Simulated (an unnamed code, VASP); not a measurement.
## Cross-check of Ti36H between VASP and the unnamed code

Aim: how closely do two programs agree when they are given the same cell, functional and k mesh? The structure shown is the end of the VASP relaxation below.

Calculated with the unnamed code; plane waves, with VASP 6.6.1 beside it; single point at PBEsol.

In doubt: too few empty bands were carried, so the values of those runs are not to be relied on.

### Step 1. The structure

The cell holds 37 atoms: 36 Ti and 1 H. Its edges and angles: a = 8.664 Å, b = 8.664 Å, c = 9.159 Å, α = 90.0°, β = 90.0°, γ = 120.0°. It derives from Ti. Nearest the centre at fractional (0.222, 0.111, 0.375): H37 at 0.00 Å, Ti2 at 2.06 Å, Ti23 at 2.06 Å, Ti19 at 2.06 Å, Ti10 at 2.06 Å, Ti8 at 2.06 Å, Ti25 at 2.06 Å, Ti35 at 3.54 Å.

### Step 2. VASP: relaxation, PBEsol

This run makes the geometry at which the two programs are then compared.

Lines of VASP's logs that name or quote its potential files are left out.

INCAR reads:

```
SYSTEM = Ti36H
PREC = Normal
ENCUT = 300
EDIFF = 1E-05
NELM = 120
ISMEAR = 1
SIGMA = 0.2
LREAL = Auto
ALGO = Fast
GGA = PS
NBANDS = 104
LASPH = .TRUE.
LORBIT = 11
LWAVE = .FALSE.
LCHARG = .TRUE.
KPAR = 4
NCORE = 2
IBRION = 2
NSW = 50
ISIF = 2
EDIFFG = -0.03
POTIM = 0.4
MAXMIX = 40
ISYM = 2
```

POSCAR reads:

```
Ti36H
1.0
    8.6637890979      0.0000000000      0.0000000000
   -4.3318945491      7.5030614520      0.0000000000
    0.0000000000      0.0000000000      9.1594245262
Ti H
36 1
Direct
    0.0000000000      0.0000000000      0.0000000000
    0.0000000000      0.0000000000      0.5000000000
    0.0000000000      0.3333333300      0.0000000000
    0.0000000000      0.3333333300      0.5000000000
    0.0000000000      0.6666666700      0.0000000000
    0.0000000000      0.6666666700      0.5000000000
    0.3333333300      0.0000000000      0.0000000000
    0.3333333300      0.0000000000      0.5000000000
    0.3333333300      0.3333333300      0.0000000000
    0.3333333300      0.3333333300      0.5000000000
    0.3333333300      0.6666666700      0.0000000000
    0.3333333300      0.6666666700      0.5000000000
    0.6666666700      0.0000000000      0.0000000000
    0.6666666700      0.0000000000      0.5000000000
    0.6666666700      0.3333333300      0.0000000000
    0.6666666700      0.3333333300      0.5000000000
    0.6666666700      0.6666666700      0.0000000000
    0.6666666700      0.6666666700      0.5000000000
    0.1111111100      0.2222222200      0.2500000000
    0.1111111100      0.2222222200      0.7500000000
    0.1111111100      0.5555555600      0.2500000000
    0.1111111100      0.5555555600      0.7500000000
    0.1111111100      0.8888888900      0.2500000000
    0.1111111100      0.8888888900      0.7500000000
    0.4444444400      0.2222222200      0.2500000000
    0.4444444400      0.2222222200      0.7500000000
    0.4444444400      0.5555555600      0.2500000000
    0.4444444400      0.5555555600      0.7500000000
    0.4444444400      0.8888888900      0.2500000000
    0.4444444400      0.8888888900      0.7500000000
    0.7777777800      0.2222222200      0.2500000000
    0.7777777800      0.2222222200      0.7500000000
    0.7777777800      0.5555555600      0.2500000000
    0.7777777800      0.5555555600      0.7500000000
    0.7777777800      0.8888888900      0.2500000000
    0.7777777800      0.8888888900      0.7500000000
    0.2222222200      0.1111111100      0.3750000000
```

KPOINTS reads:

```
Automatic mesh
0
Gamma
5 5 4
0 0 0
```

PAW data sets: Ti and H (PBE family, release 64).

Started as:

```bash
$ mpirun -np 8 vasp_std
```

Numbers of over 12 decimals in the logs are rounded to 6 here.

The log of the run:

```text
[banner, memory and clock lines left out]
running    8 mpi-ranks, on    1 nodes
[...]
|                                                                             |
|               ----> ADVICE to this user running VASP <----                  |
|                                                                             |
|     You enforced a specific xc type in the INCAR file but a different       |
|     [... a line on the potential file left out ...]
|     I HOPE YOU KNOW WHAT YOU ARE DOING!                                     |
|                                                                             |

 LDA part: xc-table for (Slater+PW92), standard interpolation
 POSCAR, INCAR and KPOINTS ok, starting setup
[...]
entering main loop
       N       E                     dE             d eps       ncg     rms          rms(c)
DAV:   1     0.419318402801E+03    0.41932E+03   -0.32057E+04  3576   0.786E+02
DAV:   2    -0.248783448247E+03   -0.66810E+03   -0.63837E+03  3536   0.218E+02
DAV:   3    -0.336336053858E+03   -0.87553E+02   -0.80728E+02  5240   0.697E+01
DAV:   4    -0.342204316991E+03   -0.58683E+01   -0.57049E+01  5192   0.198E+01
[...]
RMM:  16    -0.301939693520E+03    0.45474E-04   -0.51828E-04  4694   0.443E-02    0.376E-02
RMM:  17    -0.301939685708E+03    0.78122E-05   -0.11011E-04  4424   0.265E-02    0.248E-02
RMM:  18    -0.301939682813E+03    0.28956E-05   -0.16542E-05  3268   0.116E-02
   1 F= -.30193968E+03 E0= -.30195802E+03  d E =-.301940E+03
[... from here on, the cycles between the ionic steps are left out ...]
   2 F= -.30198070E+03 E0= -.30199934E+03  d E =-.410155E-01
   3 F= -.30199886E+03 E0= -.30201717E+03  d E =-.591748E-01
   4 F= -.30199889E+03 E0= -.30201719E+03  d E =-.592087E-01
   5 F= -.30200406E+03 E0= -.30202236E+03  d E =-.517121E-02
   6 F= -.30200716E+03 E0= -.30202539E+03  d E =-.826514E-02
   7 F= -.30200830E+03 E0= -.30202661E+03  d E =-.114596E-02
 trial-energy change:   -0.001146  1 .order   -0.001116   -0.001543   -0.000689
 step:   2.9633(harm=  2.9633)  dis= 0.00405  next Energy=  -302.008551 (dE=-0.139E-02)
 reached required accuracy - stopping structural energy minimisation
```

From OUTCAR (step 2):

```text
  Total        1.4952654      1.4952654      0.4871914     -0.0000000      0.0000000      0.0000000
  in kB        4.0235954      4.0235954      1.3109786     -0.0000000      0.0000000      0.0000000
  external PRESSURE =       3.1193898 kB  Pullay stress =       0.0000000 kB

 POSITION                                       TOTAL-FORCE (eV/Angst)
 -----------------------------------------------------------------------------------
      0.00304      0.00176      0.00114         0.009891      0.005711      0.005010
      4.29172      7.47987      4.58495        -0.003198     -0.001846     -0.006117
      7.21541      2.50357      9.14930         0.016502     -0.009528     -0.011842
      7.21106      2.50608      4.58826         0.004531     -0.002616     -0.004162
      5.77586      4.99695      9.14930        -0.000000      0.019055     -0.011842
      5.77586      4.99192      4.58826        -0.000000      0.005231     -0.004162
      2.88489      0.00176      0.00114        -0.009891      0.005711      0.005010
     -1.40379      7.47987      4.58495         0.003198     -0.001846     -0.006117
      1.44396      2.49751      0.00114         0.000000     -0.011421      0.005010
      1.44396      2.54741      4.58495        -0.000000      0.003692     -0.006117
     -0.00315      5.00022      0.00621        -0.010254     -0.005920      0.008515
      0.00755      5.00640      4.58972        -0.004214     -0.002433     -0.000774
      5.77586      0.00364      0.00621        -0.000000      0.011841      0.008515
      1.44396      7.49435      4.58972        -0.000000      0.004866     -0.000774
[...]
-----------------------------------------------------------------------------------
    total drift:                                0.000030      0.000021      0.000000

  FREE ENERGIE OF THE ION-ELECTRON SYSTEM (eV)
  ---------------------------------------------------
  free  energy   TOTEN  =      -302.0083026227 eV

  energy  without entropy=     -302.0632223102  energy(sigma->0) =     -302.02660919

 reached required accuracy - stopping structural energy minimisation

[... 2 further parts left out ...]
[key lines of the parts left out:]
E-fermi :   3.2751
```

The data set Ti keeps the semicore shell frozen, which is cheaper and a little less accurate. The run keeps the 12 symmetry operations of its start, so it cannot find a distortion of lower symmetry.

### Step 3. The unnamed code: single point, PBEsol

The unnamed code runs on its default PAW (the set named soft_2) files.

The same cell, functional, mesh and smearing now go to the unnamed code, which takes its cutoff from its data sets.

input.yaml reads:

```yaml
crystal:
  lattice:
    - [8.6637891, 0.0, 0.0]
    - [-4.33189455, 7.50306145, 0.0]
    - [0.0, 0.0, 9.15942453]
  atoms:
    - { symbol: Ti, position: [0.00046793, 0.00023397, 0.00012475] }
    - { symbol: Ti, position: [0.9938175, 0.99690875, 0.50057145] }
    - { symbol: Ti, position: [0.99966065, 0.33367268, 0.9988943] }
    - { symbol: Ti, position: [0.99932564, 0.33400769, 0.50093355] }
    - { symbol: Ti, position: [0.99966065, 0.66598798, 0.9988943] }
    - { symbol: Ti, position: [0.99932564, 0.66531795, 0.50093355] }
    - { symbol: Ti, position: [0.33309936, 0.00023397, 0.00012475] }
    - { symbol: Ti, position: [0.33642458, 0.99690875, 0.50057145] }
    - { symbol: Ti, position: [0.33309936, 0.3328654, 0.00012475] }
    - { symbol: Ti, position: [0.33642458, 0.33951583, 0.50057145] }
    - { symbol: Ti, position: [0.33284853, 0.66642427, 0.00067777] }
    - { symbol: Ti, position: [0.33449501, 0.66724751, 0.50109313] }
    - { symbol: Ti, position: [0.66690907, 0.0004848, 0.00067777] }
    - { symbol: Ti, position: [0.66608583, 0.99883832, 0.50109313] }
    - { symbol: Ti, position: [0.66734536, 0.33367268, 0.9988943] }
    - { symbol: Ti, position: [0.66801539, 0.33400769, 0.50093355] }
    - { symbol: Ti, position: [0.66690907, 0.66642427, 0.00067777] }
    - { symbol: Ti, position: [0.66608583, 0.66724751, 0.50109313] }
    - { symbol: Ti, position: [0.10801986, 0.22531347, 0.24942855] }
    - { symbol: Ti, position: [0.11134508, 0.22198825, 0.74987525] }
    - { symbol: Ti, position: [0.10994943, 0.55497472, 0.24890687] }
    - { symbol: Ti, position: [0.11159591, 0.55579796, 0.74932223] }
    - { symbol: Ti, position: [0.10801986, 0.88270639, 0.24942855] }
    - { symbol: Ti, position: [0.11134508, 0.88935682, 0.74987525] }
    - { symbol: Ti, position: [0.45062694, 0.22531347, 0.24942855] }
    - { symbol: Ti, position: [0.44397651, 0.22198825, 0.74987525] }
    - { symbol: Ti, position: [0.4451188, 0.55690428, 0.24906645] }
    - { symbol: Ti, position: [0.44478379, 0.55623425, 0.7511057] }
    - { symbol: Ti, position: [0.4451188, 0.88821453, 0.24906645] }
    - { symbol: Ti, position: [0.44478379, 0.88854954, 0.7511057] }
    - { symbol: Ti, position: [0.77835862, 0.2233839, 0.24890687] }
    - { symbol: Ti, position: [0.77753538, 0.22173742, 0.74932223] }
    - { symbol: Ti, position: [0.77835862, 0.55497472, 0.24890687] }
    - { symbol: Ti, position: [0.77753538, 0.55579796, 0.74932223] }
    - { symbol: Ti, position: [0.77642906, 0.88821453, 0.24906645] }
    - { symbol: Ti, position: [0.77709909, 0.88854954, 0.7511057] }
    - { symbol: H, position: [0.22222222, 0.11111111, 0.375] }
hamiltonian:
  xc: pbesol
  pseudopotentials: { kind: paw }
kpoints:
  mp_grid: { grid: [5, 5, 4] }
scf:
  occupations: { method: methfessel_paxton, width: 0.2 }
  n_extra_bands: 13
output:
  forces: true
  eigenvalues: true
```

Started as:

```bash
$ dft run input.yaml --threads 8 --pin off --max-ram 18432MiB --backend cpu --events-out ev --progress --plain --runs-dir out
```

The log of the run:

```text
scf.n_extra_bands = 13 over 217 filled bands (N_el = 433.0): the run solves 230 bands
Engine: dft, aarch64-unknown-linux-gnu
Pseudopotentials: kind: paw
Pseudopotential: Ti, paw, valence charge 12, recommended cutoff 420 eV (normal), Ti.paw
Pseudopotential: H, paw, valence charge 1, recommended cutoff 420 eV (normal), H.paw
Functional definition: PBEsol
  exchange = pbesol_x
  correlation = pbesol_c
Crystal: 37 atoms, lattice volume = 595.408 Å³
Basis set: ecut = 420 eV, 11653 PW (Γ), exchange–correlation on 120×120×128 points (8 copies of the dense FFT grid, shifted against one another)
Bands: 230, of which v1, the nominal top of the filled ones, is band 217 counted from 1 (216 counted from 0)
Symmetry: 12 space group operations
Space group: P-3m1 (ITA 164), of the structure as read, at distance tolerance 8.4e-5 Å
k-points: 17 of 100
Non-local potential: Ti, projectors of the file, l = 0: 3, l = 1: 2, l = 2: 3, l = 3: 1
Non-local potential: H, projectors of the file, l = 0: 2, l = 1: 1
PAW form: soft (Blöchl's): semilocal exchange-correlation on the pseudo side does not see the compensation charge
PAW frozen core: Ti, regenerated for the run's functional, and the local potential with it (the file was generated under x = pbe(κ = 0.804, μ = 0.219515), c = pbe(β = 0.066725))
PAW one-centre angular grid: Ti, 590 points (default); XC on 64 Gauss nodes
PAW one-centre angular grid: H, 110 points (default); XC on 64 Gauss nodes
Initial density: superposition of atomic densities (neutral atoms: chi_scale 0, normalization atom), corrected by the library's trained network
Initial wavefunctions: pseudopotential atomic-orbital guess
Functional: x = pbesol(κ = 0.804, μ = 0.123457), c = pbesol(β = 0.046)
SCF iter   1: F=—  HF=-89076.517451 eV  |F-HF|=—  |Δ(HF+E_count)|=         —  Δρ=8.83e-3  dr2=4.38e-1  ethr=1.77e-3  ⟨swp⟩=6.1  Hψ=17096  notcnv=0
preconditioner: auto → Kerker (q_TF=auto, 2.587 Å⁻¹)  [metal: Δε(μ)=0.013 eV  Ē_g=2.111 eV  σ=0.200 eV  W_gap=0.05  n_scr=162 (ndim 8)  ℏωp=18.3 eV  f_vac=0.000  D(μ)=38.14/eV (n_scr^D=392)]
SCF iter   2: F=—  HF=-89076.421022 eV  |F-HF|=—  |Δ(HF+E_count)|=   9.64e-2  S|Δr|=    0.00e0  Δρ=3.44e-3  dr2=5.53e-2  ethr=1.01e-4  ⟨swp⟩=2.4  Hψ=5992  notcnv=0
SCF iter   3: F=—  HF=-89076.407507 eV  |F-HF|=—  |Δ(HF+E_count)|=   1.35e-2  S|Δr|=    0.00e0  Δρ=1.12e-3  dr2=9.93e-3  ethr=1.28e-5  ⟨swp⟩=2.5  Hψ=5290  notcnv=0
SCF iter   4: F=—  HF=-89076.406734 eV  |F-HF|=—  |Δ(HF+E_count)|=   7.74e-4  S|Δr|=    0.00e0  Δρ=4.18e-4  dr2=1.25e-3  ethr=2.29e-6  ⟨swp⟩=3.6  Hψ=5644  notcnv=0
SCF iter   5: F=—  HF=-89076.406677 eV  |F-HF|=—  |Δ(HF+E_count)|=   5.66e-5  S|Δr|=    0.00e0  Δρ=1.31e-4  dr2=1.51e-4  ethr=2.89e-7  ⟨swp⟩=4.1  Hψ=5692  notcnv=0
SCF iter   6: F=—  HF=-89076.406655 eV  |F-HF|=—  |Δ(HF+E_count)|=   2.20e-5  S|Δr|=    0.00e0  Δρ=6.76e-5  dr2=5.45e-5  ethr=3.50e-8  ⟨swp⟩=3.5  Hψ=5558  notcnv=0
SCF iter   7: F=—  HF=-89076.406908 eV  |F-HF|=—  |Δ(HF+E_count)|=   2.54e-4  S|Δr|=    0.00e0  Δρ=1.66e-5  dr2=2.85e-6  ethr=1.26e-8  ⟨swp⟩=2.8  Hψ=5312  notcnv=0
SCF iter   8: F=—  HF=-89076.406910 eV  |F-HF|=—  |Δ(HF+E_count)|=   1.66e-6  S|Δr|=    0.00e0  Δρ=6.92e-6  dr2=4.27e-7  ethr=6.58e-10  ⟨swp⟩=5.4  Hψ=6691  notcnv=0
SCF iter   9: F=-89076.406908 eV  HF=-89076.406908 eV  |F-HF|=1.19e-8  |Δ(HF+E_count)|=   1.84e-6  S|Δr|=    0.00e0  Δρ=1.62e-6  dr2=1.83e-8  ethr=2.31e-11  ⟨swp⟩=5.4  Hψ=13145  notcnv=0
WARN: the bands leave out some 3.511e-2 electrons a cell, over the threshold 1e-3 (by scf.eigensolver.empty_state_threshold): the first level above them, at 14.4106 eV, would hold -4.439e-2 of 2 at k-index 15, k = (0.2000, 0.4000, 0.2500) — raise scf.n_extra_bands (try 260 bands in all)
SCF 1 converged in 9 iterations: F = -89076.406908 eV  dr2 = 1.83e-8
  greatest PAW one-centre occupation: 0.999 electrons in one spin orbital (limit 2), on the Ti atom at site 25 (counted from 0), in its partial waves of l = 0
SCF converged after 9 iterations
Stability not checked: this state was not tested for a lower state beside it, because cold or Methfessel-Paxton smearing, or corrected tetrahedra, fill the levels in a way that the test cannot read (fill_not_monotonic; see scf.lower_state_search)
Free energy (F): -89076.406908 eV
Harris-Foulkes:  -89076.406908 eV  (|F-HF|=1.19e-8)
Internal energy: -89076.448910 eV  (E = F + TS)
E sigma→0 (E₀):  -89076.417409 eV
Entropy (-TS):   0.042002 eV (1.135 meV/atom)
Fermi energy:    14.086821 eV
--- Per-component energies (eV) ---
  E_band       = -5300.571059
  E_kinetic    = 9858.661833
  E_local      = -28262.238026  (includes V_loc(G=0)·N_el)
  E_nonlocal   = 340.217143
  E_hartree    = 11656.880440
  E_xc         = -3504.280910
  E_vxc        = -4404.676745  (∫ρ·V_xc dr)
  E_paw        = -36814.665971  (= ΣΔE_a)
  E_vpaw       = -6146.306478  (= ΣTr[D̂ρ^β])
  E_aug_tail   = 0.002634  (compensation charges beyond the density's cutoff)
  E_ewald      = -42356.043889
  E_core_change = 5.017835  (= ΣΔE_core)
  E_smearing   = 0.042002  (= −TS)
  E_closure    = -0.000000  (closes the sum)
  Σ components = -89076.406908   (vs F -89076.406908, Δ=0.00e0)
--- Forces (eV/Å), atoms counted from 1 ---
  atom   1  Ti     0.00656321     0.00378927     0.00694287
  atom   2  Ti     0.03923157     0.02265036    -0.03392558
  atom   3  Ti     0.01650139    -0.00952708    -0.01666273
  atom   4  Ti     0.00796744    -0.00460000    -0.00442591
  atom   5  Ti    -0.00000000     0.01905417    -0.01666273
  atom   6  Ti    -0.00000000     0.00920001    -0.00442591
  atom   7  Ti    -0.00656321     0.00378927     0.00694287
  atom   8  Ti    -0.03923157     0.02265036    -0.03392558
  atom   9  Ti     0.00000000    -0.00757854     0.00694287
  atom  10  Ti     0.00000000    -0.04530072    -0.03392558
  atom  11  Ti    -0.00839589    -0.00484737     0.00552582
  atom  12  Ti    -0.00712051    -0.00411103    -0.00531380
  atom  13  Ti     0.00000000     0.00969474     0.00552582
  atom  14  Ti     0.00000000     0.00822205    -0.00531380
  atom  15  Ti    -0.01650139    -0.00952708    -0.01666273
  atom  16  Ti    -0.00796744    -0.00460000    -0.00442591
  atom  17  Ti     0.00839589    -0.00484737     0.00552582
  atom  18  Ti     0.00712051    -0.00411103    -0.00531380
  atom  19  Ti     0.03923157    -0.02265036     0.03392558
  atom  20  Ti     0.00656321    -0.00378927    -0.00694287
  atom  21  Ti     0.00712051     0.00411103     0.00531380
  atom  22  Ti     0.00839589     0.00484737    -0.00552582
  atom  23  Ti     0.00000000     0.04530072     0.03392558
  atom  24  Ti     0.00000000     0.00757854    -0.00694287
[...]
atom  30  Ti    -0.01650139     0.00952708     0.01666273
  atom  31  Ti    -0.00000000    -0.00822205     0.00531380
  atom  32  Ti     0.00000000    -0.00969474    -0.00552582
  atom  33  Ti    -0.00712051     0.00411103     0.00531380
  atom  34  Ti    -0.00839589     0.00484737    -0.00552582
  atom  35  Ti     0.00796744     0.00460000     0.00442591
  atom  36  Ti     0.01650139     0.00952708     0.01666273
  atom  37  H     -0.00000000    -0.00000000     0.00000000
  max |Σ_I F_I| component: 2.08e-17 eV/Å
--- Band table (eV; the first three rows and the last of 17) ---
  k-point 0: bands = [... 213 lower, 13.8707, 13.8791, 13.8791, 14.0978, 14.1758, 14.2569, 14.2569, 14.3074, ... 9 higher]
  k-point 1: bands = [... 213 lower, 13.9267, 13.9510, 13.9510, 14.0291, 14.2054, 14.2054, 14.2484, 14.2484, ... 9 higher]
  k-point 2: bands = [... 213 lower, 14.0379, 14.0994, 14.0994, 14.0998, 14.0998, 14.1092, 14.1092, 14.1639, ... 9 higher]
  k-point 16: bands = [... 213 lower, 14.0476, 14.0719, 14.0747, 14.2234, 14.2349, 14.2605, 14.2787, 14.2980, ... 9 higher]
```

The job ended after 65 s (8 threads of Arm Neoverse N1, shared host; peak memory 6.6 GiB; 8.3 min of CPU time).

### Step 4. Side by side

Known differences besides the potentials themselves: the data sets hold 433 valence electrons in the unnamed code (default PAW (the set named soft_2) files) and 145 in VASP; the cutoff is 420 eV in the unnamed code and 300 eV in VASP (PREC = Normal, projectors in real space); the unnamed code makes its cores anew for this functional, VASP keeps those of its PBE data sets; the unnamed code's log warns that its bands leave out some electrons. Total energies have different zeros and are not compared.

At this near-relaxed geometry the largest component of a force difference is 49 meV/Å. VASP's last cycles still show a density residual of 2e-03, so its state may not be settled.

### Step 5. Further runs

Further runs change the set-up of one program: the unnamed code's method, potentials or start, or VASP's data sets, cutoff or form of LDA. The table gives the unnamed code less VASP for each quantity, since a change that brings one quantity closer may part another.

```
                 run  r.m.s. force difference (meV/Å)
            as above                               13
cores kept as stored                               13
```

The further unnamed-code run took 64 s on 8 threads of Arm Neoverse N1, shared host.

### Step 6. Outcome

| Quantity | Value |
| --- | --- |
| r.m.s. force difference (single point, PBEsol) | 13 meV/Å |

In words: The r.m.s. force difference is 13 meV/Å (single point, PBEsol), beyond the 12 meV/Å picked in this series as the mark of a large difference. For single point, PBEsol, no further run moves any of the tabulated differences by more than a quarter of its size. 2 further runs of this series are not shown here. How closely two codes agree says nothing of how well the functional describes the real material.

[Lines on the potential files, build, host, timing and source positions are cut from VASP's logs without a mark.]

[Logs are printed without paths, hosts, clocks, repeated set-up lines and the standing remarks that a program may print on its own settings, such as how far it seeks lower states.]

[Hosts, paths, dates, database ids (printed as entryN), source tags and the programs' standing remarks are cut or masked in the printed files.]

[The remark on too few empty bands rests on warnings of the unnamed-code runs; the VASP runs of these pairs gave none.]
